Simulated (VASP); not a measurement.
Output of a VASP run:

### OSZICAR
```
       N       E                     dE             d eps       ncg     rms          rms(c)
DAV:   1     0.353210739642E+03    0.35321E+03   -0.19650E+04  6636   0.256E+03
DAV:   2     0.180660495332E+02   -0.33514E+03   -0.32601E+03  6508   0.437E+02
DAV:   3    -0.160738229366E+02   -0.34140E+02   -0.32694E+02  8382   0.176E+02
DAV:   4    -0.171638153674E+02   -0.10900E+01   -0.10759E+01  8950   0.346E+01
DAV:   5    -0.171775422809E+02   -0.13727E-01   -0.13709E-01  9446   0.324E+00    0.152E+01
DAV:   6    -0.157422979540E+02    0.14352E+01   -0.27094E+01  7394   0.117E+02    0.748E+00
DAV:   7    -0.145889196067E+02    0.11534E+01   -0.69965E+00  7878   0.868E+01    0.471E+00
DAV:   8    -0.145883837686E+02    0.53584E-03   -0.48113E-01  8700   0.808E+00    0.323E+00
DAV:   9    -0.145988868633E+02   -0.10503E-01   -0.36324E-01 10190   0.167E+01    0.210E+00
DAV:  10    -0.145650670581E+02    0.33820E-01   -0.97306E-02 10344   0.119E+01    0.822E-01
DAV:  11    -0.145616881370E+02    0.33789E-02   -0.50463E-02 10098   0.472E+00    0.357E-01
DAV:  12    -0.145615268810E+02    0.16126E-03   -0.36106E-03  9844   0.110E+00    0.849E-02
DAV:  13    -0.145614798799E+02    0.47001E-04   -0.43979E-04 10166   0.492E-01    0.308E-02
DAV:  14    -0.145614755483E+02    0.43316E-05   -0.47560E-05  9438   0.205E-01    0.899E-03
DAV:  15    -0.145614749322E+02    0.61613E-06   -0.83490E-06  9486   0.431E-02    0.794E-03
DAV:  16    -0.145614746401E+02    0.29205E-06   -0.87041E-07  7596   0.317E-02    0.348E-03
DAV:  17    -0.145614744267E+02    0.21349E-06   -0.15360E-07  3786   0.582E-03    0.267E-04
DAV:  18    -0.145614744114E+02    0.15265E-07   -0.78284E-08  3486   0.343E-03
   1 F= -.14561474E+02 E0= -.14561207E+02  d E =-.801148E-03
```

**OUTCAR**
```
------------------------ aborting loop because EDIFF is reached ----------------------------------------
  FORCE on cell =-STRESS in cart. coord.  units (eV):
  Direction    XX          YY          ZZ          XY          YZ          ZX
  --------------------------------------------------------------------------------------
  Total        0.3442521      0.2863488      0.3181634      0.0000000      0.0000000      0.0000000
  in kB       10.2323380      8.5112556      9.4568953      0.0000000      0.0000000      0.0000000
  external PRESSURE =       9.4001630 kB  Pullay stress =       0.0000000 kB
  volume of cell :       53.90
      direct lattice vectors                 reciprocal lattice vectors
     3.777496686  0.000000000  0.000000000     0.264725580  0.000000000  0.000000000
     0.000000000  3.777496686  0.000000000     0.000000000  0.264725580  0.000000000
     0.000000000  0.000000000  3.777496686     0.000000000  0.000000000  0.264725580
 POSITION                                       TOTAL-FORCE (eV/Angst)
 -----------------------------------------------------------------------------------
      0.00000      1.88875      1.88875         0.000000      0.000000      0.016175
      1.88875      0.00000      1.81375         0.000000      0.000000      0.482901
      1.88875      1.88875      0.00000         0.000000      0.000000     -0.149739
      0.00000      0.00000      0.00000         0.000000      0.000000     -0.349337
 -----------------------------------------------------------------------------------
    total drift:                                0.000000      0.000000     -0.000105
  FREE ENERGIE OF THE ION-ELECTRON SYSTEM (eV)
  ---------------------------------------------------
  free  energy   TOTEN  =       -14.5614744114 eV

  energy  without entropy=      -14.5606732634  energy(sigma->0) =      -14.56120736
```
(Selected blocks of OUTCAR.)

File POSCAR:
```
Cu3Au
1
    3.7774966858    -0.0000000000     0.0000000000
    0.0000000000     3.7774966858    -0.0000000000
   -0.0000000000     0.0000000000     3.7774966858
Cu Au
3 1
Direct
  0.0000000000   0.5000000000   0.5000000000
  0.5000000000   0.0000000000   0.4801455815
  0.5000000000   0.5000000000   0.0000000000
  0.0000000000   0.0000000000   0.0000000000
```

### Question
Write an INCAR and KPOINTS that could have produced this output.

### Answer
One answer among several that fit: the input of the run itself, PBE GGA, plane waves, VASP's PBE PAW potentials (set 64).

### INCAR
```
# general
SYSTEM  = Cu3Au
PREC    = Accurate
ENCUT   = 480
LREAL   = .FALSE.
LASPH   = .TRUE.

# electronic loop
EDIFF   = 1E-7
NELM    = 100
ALGO    = Normal
LMAXMIX = 6

# smearing
ISMEAR  = 1
SIGMA   = 0.1

# functional
GGA     = PE

# ions
ISIF    = 2

# output
LWAVE   = .FALSE.
LCHARG  = .FALSE.
```

KPOINTS:
```
Automatic mesh
0
Gamma
8 8 8
0 0 0
```

POTCAR, in this order: Cu Au (PBE.64 set). Program: vasp_std.

The compound is Cu3Au in the L1_2 structure. This cell was strained or had an atom moved on purpose.
